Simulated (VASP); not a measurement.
# BaMo (Pm-3m) in VASP: single point with PBE

Aim: the single point of BaMo with PBE.

Everything below comes from runs of VASP 6.6.1. Logs are shortened: lines on timing, memory, paths and dates and some standing lists are left out, and cuts for length are marked.

### 1 The cell of the first run

It takes space group Pm-3m (No. 221, cubic). The conventional cell has a = 3.959 Å, b = 3.959 Å, c = 3.959 Å, α = 90.00°, β = 90.00°, γ = 90.00°. Around Ba (site symmetry m-3m) lie 8 Mo at 3.43 Å. Around Mo (site symmetry m-3m) lie 8 Ba at 3.43 Å.

The cell was built by a generator and needn't be a form met in nature.

### 2 Single point, PBE, collinear spin, typed start (species swapped into the CaTl type (Pm-3m, No. 221))

INCAR reads:

```
PREC = Accurate ; ENCUT = 520
EDIFF = 1E-6 ; ISMEAR = 0
SIGMA = 0.1 ; LREAL = F
LASPH = T ; NELM = 150
ALGO = Fast ; ISIF = 2
LWAVE = F ; LCHARG = F
ISPIN = 2 ; MAGMOM = 0 2.51
LORBIT = 11 ; LMAXMIX = 4
GGA = PE ; NBANDS = 23
```

KPOINTS reads:

```
Automatic mesh
0
Gamma
  14 14 14
```

POSCAR reads:

```
BaMo
1.0
    3.9588840308      0.0000000000      0.0000000000
    0.0000000000      3.9588840308      0.0000000000
    0.0000000000      0.0000000000      3.9588840308
Ba Mo
1 1
Direct
    0.0000000000      0.0000000000      0.0000000000
    0.5000000000      0.5000000000      0.5000000000
```

Potentials or basis: VASP PAW PBE potentials, release 64 (Ba_sv, Mo_sv).

Run with:

```
$ cat potpaw_PBE.64/Ba_sv/POTCAR potpaw_PBE.64/Mo_sv/POTCAR > POTCAR
$ mpirun -np 1 vasp_std > vasp.out
```

OUTCAR:

```text
PREC = Accurate
   ENCUT = 520
   EDIFF = 1E-6
   ISMEAR = 0
   LREAL = F
   LASPH = T
   NELM = 150
   ISIF = 2
   ISPIN = 2
   LORBIT = 11
   GGA = PE

 ion  position               nearest neighbor table
   1  0.000  0.000  0.000-   2 3.43   2 3.43   2 3.43   2 3.43   2 3.43   2 3.43   2 3.43   2 3.43

   2  0.500  0.500  0.500-   1 3.43   1 3.43   1 3.43   1 3.43   1 3.43   1 3.43   1 3.43   1 3.43

  LATTYP: Found a simple cubic cell.
 ALAT       =     3.9588840308

  Lattice vectors:

 A1 = (   3.9588840308,   0.0000000000,   0.0000000000)
 A2 = (   0.0000000000,   3.9588840308,   0.0000000000)
 A3 = (   0.0000000000,   0.0000000000,   3.9588840308)

Analysis of symmetry for initial positions (statically):
=====================================================================
 Subroutine PRICEL returns:
 Original cell was already a primitive cell.

 Routine SETGRP: Setting up the symmetry group for a
 simple cubic supercell.

 Subroutine GETGRP returns: Found 48 space group operations
 (whereof 48 operations were pure point group operations)
 out of a pool of 48 trial point group operations.

The static configuration has the point symmetry O_h .

Analysis of symmetry for dynamics (positions and initial velocities):
=====================================================================
 Subroutine PRICEL returns:
 Original cell was already a primitive cell.

 Routine SETGRP: Setting up the symmetry group for a
 simple cubic supercell.

 Subroutine GETGRP returns: Found 48 space group operations
 (whereof 48 operations were pure point group operations)
 out of a pool of 48 trial point group operations.

The dynamic configuration has the point symmetry O_h .

Analysis of structural, dynamic, and magnetic symmetry:
=====================================================================
 Subroutine PRICEL returns:
 Original cell was already a primitive cell.

 Routine SETGRP: Setting up the symmetry group for a
 simple cubic supercell.

 Subroutine GETGRP returns: Found 48 space group operations
 (whereof 48 operations were pure point group operations)
 out of a pool of 48 trial point group operations.

The overall configuration has the point symmetry O_h .

 Subroutine INISYM returns: Found 48 space group operations
 (whereof 48 operations are pure point group operations),
 and found     1 'primitive' translations

----------------------------------------------------------------------------------------

                                     Primitive cell

  volume of cell :      62.0467

  direct lattice vectors                    reciprocal lattice vectors
     3.958884031  0.000000000  0.000000000     0.252596437  0.000000000  0.000000000
     0.000000000  3.958884031  0.000000000     0.000000000  0.252596437  0.000000000
     0.000000000  0.000000000  3.958884031     0.000000000  0.000000000  0.252596437

  length of vectors
     3.958884031  3.958884031  3.958884031     0.252596437  0.252596437  0.252596437

  position of ions in fractional coordinates (direct lattice)
     0.000000000  0.000000000  0.000000000
     0.500000000  0.500000000  0.500000000

  ion indices of the primitive-cell ions
   primitive index   ion index
                 1           1
                 2           2

----------------------------------------------------------------------------------------

 KPOINTS: Automatic mesh

Automatic generation of k-mesh.
 Grid dimensions read from file:
 generate k-points for:   14   14   14

 Generating k-lattice:

  Cartesian coordinates                     Fractional coordinates (reciprocal lattice)
     0.018042603  0.000000000  0.000000000     0.071428571  0.000000000  0.000000000
     0.000000000  0.018042603  0.000000000     0.000000000  0.071428571  0.000000000
     0.000000000  0.000000000  0.018042603     0.000000000  0.000000000  0.071428571

  Length of vectors
     0.018042603  0.018042603  0.018042603

  Shift w.r.t. Gamma in fractional coordinates (k-lattice)
     0.000000000  0.000000000  0.000000000

 Subroutine IBZKPT returns following result:
 ===========================================

 Found    120 irreducible k-points:

 Following reciprocal coordinates:
            Coordinates               Weight
  0.000000  0.000000  0.000000      1.000000
  0.071429  0.000000  0.000000      6.000000
  0.142857  0.000000  0.000000      6.000000
  0.214286  0.000000  0.000000      6.000000
  0.285714  0.000000  0.000000      6.000000
  0.357143  0.000000  0.000000      6.000000
[... 16 lines left out ...]
  0.285714  0.214286  0.000000     24.000000
  0.357143  0.214286  0.000000     24.000000
 [... further k-points ...]
   k-points           NKPTS =    120   k-points in BZ     NKDIM =    120   number of bands    NBANDS=     23
   number of dos      NEDOS =    301   number of ions     NIONS =      2
   total plane-waves  NPLWV =  27000
   dimension x,y,z NGX =    30 NGY =   30 NGZ =   30
   dimension x,y,z NGXF=    60 NGYF=   60 NGZF=   60
   ions per type =               1   1
   NGX,Y,Z   is equivalent  to a cutoff of  12.60, 12.60, 12.60 a.u.
   NGXF,Y,Z  is equivalent  to a cutoff of  25.20, 25.20, 25.20 a.u.
 SYSTEM =  unknown system
   PREC   = accura    normal or accurate (medium, high low for compatibility)
   ISTART =      0    job   : 0-new  1-cont  2-samecut
   ICHARG =      2    charge: 1-file 2-atom 10-const
   ISPIN  =      2    spin polarized calculation?
   LNONCOLLINEAR =      F non collinear calculations
   LSORBIT =      F    spin-orbit coupling
   LASPH  =      T    aspherical Exc in radial PAW
   ENCUT  =  520.0 eV  38.22 Ry    6.18 a.u.   7.36  7.36  7.36*2*pi/ulx,y,z
   NELM   =    150;   NELMIN=  2; NELMDL= -5     # of ELM steps
   EDIFF  = 0.1E-05   stopping-criterion for ELM
   LREAL  =      F    real-space projection
   EDIFFG = 0.1E-04   stopping-criterion for IOM
   NSW    =      0    number of steps for IOM
   IBRION =     -1    ionic relax: 0-MD 1-quasi-New 2-CG
   NFREE  =      0    steps in history (QN), initial steepest desc. (CG)
   ISIF   =      2    stress and relaxation
   ISYM   =      2    0-nonsym 1-usesym 2-fastsym
   POTIM  = 0.5000    time-step for ionic-motion
   TEBEG  =    0.0;   TEEND  =   0.0 temperature during run
   PSTRESS=    0.0 pullay stress
   NELECT =      24.0000    total number of electrons
   NUPDOWN=      -1.0000    fix difference up-down
   EMIN   =  10.00;   EMAX   =-10.00  energy-range for DOS
   EFERMI =   0.00;   METHOD = LEGACY
   ISMEAR =     0;   SIGMA  =   0.10  broadening in eV -4-tet -1-fermi 0-gaus
   EFERMI_NEDOS =   21; number of points for ismear=-14 and -15
   IALGO  =     68    algorithm
   IMIX   =      4    mixing-type and parameters
     AMIX     =   0.40;   BMIX     =  1.00
     AMIX_MAG =   1.60;   BMIX_MAG =  1.00
  volume/ion in A,a.u.               =      31.02       209.36
  Fermi-wavevector in a.u.,A,eV,Ry     =   1.192813  2.254090 19.358417  1.422804
  Thomas-Fermi vector in A             =   2.328843
   LORBIT       =     11    0 simple, 1 ext, 2 COOP (PROOUT), +10 PAW based schemes
   GGA     = PE    functional components
   LHFCALC =     F    Hartree Fock is set to
   AEXX    =    0.0000 exact exchange contribution
   IVDW    =     0    specifies the selected vdW correction
   LEPSILON=     F    determine dielectric tensor
   LRPA    =     F    only Hartree local field effects (RPA)
 spin polarized calculation
 RMM-DIIS sequential band-by-band and
 Gauss-broadening in eV      SIGMA  =   0.10
  energy-cutoff  :      520.00
  volume of cell :       62.05
 maximum number of plane-waves:      1743
 NGX is ok and might be reduce to    30
   NGX = 15   NGY = 15   NGZ = 15

 number of electron      24.0000004 magnetization       3.0577865

 Free energy of the ion-electron system (eV)
  ---------------------------------------------------
  ext. energy  EPLUGINS =         0.00000000
  ---------------------------------------------------
  free energy    TOTEN  =        -9.45984251 eV

  energy without entropy =       -9.44523384  energy(sigma->0) =       -9.45253817

 E-fermi :   4.5359     XC(G=0):  -9.8790

 val. band max:        4.5309866562   @ k =   0.5000   0.4286   0.3571
 cond. band min:       4.5365718554   @ k =   0.3571   0.3571   0.2143
 fundamental gap:      0.0055851992
 Fermi energy:         4.5359437747

 spin component 1

 k-point     1 :       0.0000    0.0000    0.0000
  band No.  band energies     occupation
      1     -56.6626      1.00000
      2     -30.8340      1.00000
      3     -30.8340      1.00000
      4     -30.8340      1.00000
      5     -22.7779      1.00000
      6      -7.7516      1.00000
[... 15 lines left out ...]
     22      11.3328      0.00000
     23      15.4399      0.00000
[... 575 lines left out ...]
      1     -56.6617      1.00000
      2     -30.8496      1.00000
      3     -30.8401      1.00000
      4     -30.8319      1.00000
      5     -22.6952      1.00000
      6      -8.4249      1.00000
[... 15 lines left out ...]
     22      14.8733      0.00000
     23      15.6167      0.00000

 [... further k-points ...]

 spin component 2

 k-point     1 :       0.0000    0.0000    0.0000
  band No.  band energies     occupation
      1     -55.1122      1.00000
      2     -29.1118      1.00000
      3     -29.1118      1.00000
      4     -29.1118      1.00000
      5     -22.7416      1.00000
      6      -7.6963      1.00000
[... 15 lines left out ...]
     22      12.0342      0.00000
     23      15.8130      0.00000
[... 575 lines left out ...]
      1     -55.1113      1.00000
      2     -29.1293      1.00000
      3     -29.1186      1.00000
      4     -29.1096      1.00000
      5     -22.6582      1.00000
      6      -8.3620      1.00000
[... 15 lines left out ...]
     22      15.2780      0.00000
     23      16.5472      0.00000

 [... further k-points ...]
[... 5 lines left out ...]
  --------------------------------------------------------------------------------------
  -------------------------------------------------------------------------------------
  Total        0.3181189      0.3181189      0.3181189      0.0000000      0.0000000     -0.0000000
  in kB        8.2145122      8.2145122      8.2145122      0.0000000      0.0000000     -0.0000000
  external PRESSURE =       8.2145122 kB  Pullay stress =       0.0000000 kB

 VOLUME and BASIS-vectors are now :
 -----------------------------------------------------------------------------
  energy-cutoff  :      520.00
  volume of cell :       62.05
      direct lattice vectors                 reciprocal lattice vectors
     3.958884031  0.000000000  0.000000000     0.252596437  0.000000000  0.000000000
     0.000000000  3.958884031  0.000000000     0.000000000  0.252596437  0.000000000
     0.000000000  0.000000000  3.958884031     0.000000000  0.000000000  0.252596437

 POSITION                                       TOTAL-FORCE (eV/Angst)
 -----------------------------------------------------------------------------------
      0.00000      0.00000      0.00000         0.000000      0.000000      0.000000
      1.97944      1.97944      1.97944         0.000000      0.000000      0.000000
 -----------------------------------------------------------------------------------
    total drift:                                0.000000      0.000000      0.000000

  FREE ENERGIE OF THE ION-ELECTRON SYSTEM (eV)
  ---------------------------------------------------
  free  energy   TOTEN  =        -9.4598425066 eV

  energy  without entropy=       -9.4452338391  energy(sigma->0) =       -9.45253817

 total charge

# of ion       s       p       d       tot
------------------------------------------
    1        2.067   5.517   0.501   8.085
    2        2.319   6.003   3.876  12.199
--------------------------------------------------
tot          4.386  11.520   4.377  20.283

 magnetization (x)

# of ion       s       p       d       tot
------------------------------------------
    1       -0.009   0.047   0.034   0.073
    2        0.050   0.015   2.396   2.462
--------------------------------------------------
tot          0.041   0.063   2.430   2.534
```

Run time: 2.7 min. Hardware: 1 thread of AMD EPYC 9R45 (Zen 5), shared host; peak memory 0.35 GiB.

Results:

* Free energy: -9.4598 eV
* Pressure: 0.8 GPa
* Band gap on the k mesh: none (metal or under the smearing width)
* Net moment: 3.06 μB per cell
* Site moments: Ba +0.07; Mo +2.46 μB
* Valence electrons inside the program's atomic spheres: Ba 8.09; Mo 12.20

Spin-orbit coupling is left out, which matters for the levels of Ba.
